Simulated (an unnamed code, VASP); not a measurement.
# Ge (amorphous Ge) in two plane-wave programs, part 3 of 3

One calculation is typed for both programs; each brings its own data sets. How far apart do they land? Of the first pair: The structure shown is the end of the unnamed-code relaxation below.

VASP 6.6.1 and the unnamed code.

So far. Step 3 (VASP: single point, PBE, relaxed atoms in a fixed cell …): The run ends at a pressure of 1.50 GPa, with forces up to 0.042 eV/Å. Step 6 (VASP: single point, PBE, start cell, pair 2): The run ends at a pressure of 3.48 GPa, with forces up to 0.25 eV/Å.

### Step 9. VASP: single point, PBE, start cell, pair 3

Level of this step: PBE; plane waves and PAW (Ge_d) (VASP).

The same cell, functional, mesh and smearing now go to VASP, with its own data sets.

INCAR reads:

```
SYSTEM = Ge
PREC = Accurate
ENCUT = 410
EDIFF = 1E-06
NELM = 120
ISMEAR = -1
SIGMA = 0.025
LREAL = Auto
ALGO = Normal
GGA = PE
NBANDS = 528
LORBIT = 11
LWAVE = .FALSE.
LCHARG = .FALSE.
ISIF = 2
LASPH = .TRUE.
GGA_COMPAT = .FALSE.
EFERMI = MIDGAP
NCORE = 2
```

POSCAR reads:

```
Ge
1.0
   11.9932600000     -0.0569200000     -0.1491700000
   -0.0569200000     12.5806000000      0.0572500000
   -0.1491700000      0.0572500000     11.1214400000
Ge
65
Direct
    0.4933010723      0.8850117743      0.4820885422
    0.4021063093      0.4530826279      0.3779315644
    0.6327420590      0.2076414154      0.4989011011
    0.2876238717      0.8247378238      0.4659368402
    0.4979382932      0.9295586211      0.1735800601
    0.0525779476      0.2253838275      0.3026892047
    0.0132094400      0.0855572873      0.9395610908
    0.5182500348      0.3324400965      0.0541993809
    0.3705261515      0.1184300511      0.8605982018
    0.4074629226      0.4372399242      0.8917414704
    0.8532060170      0.9702431518      0.4196242862
    0.1953290370      0.2916781888      0.1490219482
    0.8142801938      0.7685787649      0.4151409388
    0.7362667206      0.3418497564      0.3551660584
    0.7909004912      0.0782391142      0.6309703992
    0.3227870934      0.2934021433      0.7318434374
    0.5269677800      0.8504491956      0.7062682141
    0.7546535578      0.0578220982      0.2431125246
    0.3870706478      0.1395910466      0.3492216602
    0.9392775337      0.4388777375      0.9715006581
    0.2141521041      0.1342829997      0.0109839524
    0.5699698820      0.1638903811      0.9363031840
    0.5720106717      0.5503666878      0.8282217356
    0.6466578748      0.4484330902      0.1877804637
    0.3927183477      0.3039723154      0.2270640655
    0.1007776861      0.6161577370      0.2358469746
    0.1203339933      0.4705903918      0.0845402144
    0.8514025108      0.2325930719      0.2148721532
    0.8822630583      0.4678334703      0.4382996909
    0.6732640764      0.4158075131      0.7076714726
    0.7282912114      0.2325800395      0.8027579156
    0.0956574132      0.3190417489      0.6970863554
    0.6038277394      0.7151936615      0.4454934025
    0.1454413262      0.0741696906      0.5865381882
    0.0423168887      0.7938520705      0.7523723888
    0.7343341300      0.8920922496      0.7238872251
    0.2109114694      0.5254487625      0.4130022481
    0.5277439821      0.5897477636      0.2822440718
    0.8593800167      0.7443905793      0.6381797102
    0.5678838970      0.0426194942      0.3623605644
    0.6617416854      0.6854804738      0.9835927946
    0.7708914034      0.8600292990      0.9448827844
    0.8287506905      0.5399774769      0.6381108049
    0.9968471902      0.4842316306      0.7601063742
    0.4976934820      0.7337821976      0.1206706961
    0.2569464875      0.5652493404      0.9475902566
    0.0750561915      0.3703929781      0.4664855571
    0.9906823840      0.1367574207      0.7161438383
    0.4975789455      0.3556437700      0.5748503112
    0.1335316361      0.7851927985      0.1118620095
    0.3085179371      0.0234706855      0.1796600012
    0.2072372874      0.8967180090      0.6610543671
    0.3596539632      0.9095695488      0.8269142058
    0.8961734834      0.6178935681      0.2853864061
    0.1512891114      0.6213672991      0.7587411809
    0.8748335005      0.2427692845      0.9853670363
    0.9866534810      0.8751412189      0.9564838065
    0.5040690724      0.6557023674      0.6456315929
    0.1754170474      0.9032761177      0.2869731261
    0.3155999587      0.7566693878      0.9975379738
    0.7975799275      0.5548825685      0.0898272140
    0.6553580490      0.0012974257      0.0503159198
    0.0515087716      0.0341812603      0.3862203713
    0.2650267203      0.2301868526      0.5029974391
    0.2900271076      0.6465081067      0.5790123181
```

KPOINTS reads:

```
Automatic mesh
0
Gamma
1 1 1
0 0 0
```

PAW data sets: Ge_d (PBE family, release 64).

Command:

```sh
mpirun -np 8 vasp_gam
```

Numbers of over 12 decimals in the logs are rounded to 6 here.

Output:

```text
[... set-up lines as in an earlier step ...]
 entering main loop
       N       E                     dE             d eps       ncg     rms          rms(c)
DAV:   1     0.171780086237E+05    0.17178E+05   -0.33546E+05  1096   0.470E+03
DAV:   2     0.395619444859E+04   -0.13222E+05   -0.12793E+05  1056   0.108E+03
DAV:   3     0.501501544613E+03   -0.34547E+04   -0.33194E+04  1056   0.297E+02
DAV:   4    -0.211405482866E+03   -0.71291E+03   -0.65495E+03  1208   0.126E+02
[...]
DAV:  17    -0.280820995969E+03   -0.77877E-05   -0.78613E-05  1080   0.526E-02    0.286E-03
DAV:  18    -0.280820999161E+03   -0.31921E-05   -0.30716E-05  1320   0.231E-02    0.148E-03
DAV:  19    -0.280820999935E+03   -0.77387E-06   -0.87570E-06   920   0.117E-02
   1 F= -.28082100E+03 E0= -.28081839E+03  d E =-.521608E-02
```

Parts of OUTCAR (step 9):

```text
  Total      -32.7269539    -33.0274169    -31.8173910     -0.0894759     -0.5008003      0.4099947
  in kB      -31.2541901    -31.5411319    -30.3855590     -0.0854493     -0.4782635      0.3915443
  external PRESSURE =     -31.0602937 kB  Pullay stress =       0.0000000 kB

 POSITION                                       TOTAL-FORCE (eV/Angst)
 -----------------------------------------------------------------------------------
      5.79400     11.13350      5.33860         0.018566     -0.121258      0.038272
      4.74040      5.69880      4.16910        -0.027798      0.020305     -0.092156
      7.50240      2.60480      5.46600        -0.038987      0.062860     -0.078642
      3.33310     10.38600      5.18620         0.025302      0.023020      0.147898
      5.89310     11.67600      1.90940         0.075262      0.049978     -0.025511
      0.57260      2.84980      3.37140         0.019137      0.037036      0.008176
      0.01340      1.12940     10.45220         0.036597      0.096134     -0.101836
      6.18850      4.15590      0.54450        -0.099836      0.029658      0.066339
      4.30870      1.51810      9.52260        -0.019256      0.040194      0.114510
      4.72890      5.52860      9.88170         0.064912      0.082690      0.017029
     10.11490     12.18170      4.59510         0.026657      0.018952     -0.085142
      2.30380      3.66690      1.64490         0.044913     -0.053806      0.035514
      9.66020      9.64660      4.53950        -0.040598     -0.011263      0.116112
      8.75780      4.27910      3.85970         0.100074      0.049714     -0.159843
[...]
-----------------------------------------------------------------------------------
    total drift:                               -0.019614     -0.002090      0.002118

  FREE ENERGIE OF THE ION-ELECTRON SYSTEM (eV)
  ---------------------------------------------------
  free  energy   TOTEN  =      -280.8209999347 eV

  energy  without entropy=     -280.8157838581  energy(sigma->0) =     -280.81839190

[... 1 part as in an earlier step ...]

[... 1 further part left out ...]
```

The run ends at a pressure of -3.11 GPa, with forces up to 0.20 eV/Å.

### Step 10. Side by side

Forces on 10 of the 65 atoms, those with the largest forces and the largest differences (eV/Å; atoms numbered as in POSCAR):

```
atom         unnamed x, y, z            VASP x, y, z
Ge14    0.095, 0.048, -0.159    0.100, 0.050, -0.160
Ge17   0.018, -0.094, -0.156   0.017, -0.092, -0.156
Ge19    0.031, 0.068, -0.158    0.033, 0.069, -0.162
Ge23  -0.037, -0.107, -0.149  -0.037, -0.109, -0.152
Ge32  -0.046, -0.015, -0.091  -0.051, -0.011, -0.090
Ge34  -0.082, -0.007, -0.026  -0.087, -0.013, -0.023
Ge50     0.096, 0.007, 0.107     0.097, 0.009, 0.113
Ge53  -0.019, -0.008, -0.159  -0.018, -0.006, -0.162
Ge54    0.027, -0.152, 0.042    0.028, -0.151, 0.043
Ge62   -0.061, -0.042, 0.163   -0.059, -0.043, 0.164
```

The forces differ by 2.1 meV/Å r.m.s., which is 3.1 % of the r.m.s. force of 0.067 eV/Å (both taken over all components).

### Step 11. Outcome

* difference in gap on the k mesh (single point, PBE, relaxed atoms in a fixed cell, pair 1): 5.9e-4 eV
* r.m.s. force difference (single point, PBE, start cell, pair 2): 2.8 meV/Å
* r.m.s. force difference (single point, PBE, start cell, pair 3): 2.1 meV/Å

**Reading.** The r.m.s. force difference is 2.8 meV/Å (single point, PBE, start cell, pair 2), within the 12 meV/Å picked in this series as the mark of a large difference. 5 further pairs of this series are not shown here. Such differences can come from data sets, numerical settings and the points named under the comparisons, not from the functional's error against experiment.

[Lines on the potential files, build, host, timing and source positions are cut from VASP's logs without a mark.]

[Logs are printed without paths, hosts, clocks, repeated set-up lines and the standing remarks that a program may print on its own settings, such as how far it seeks lower states.]

[Hosts, paths, dates, database ids (printed as entryN), source tags and the programs' standing remarks are cut or masked in the printed files.]

[VASP runs that did not converge can be left out without a line of their own.]
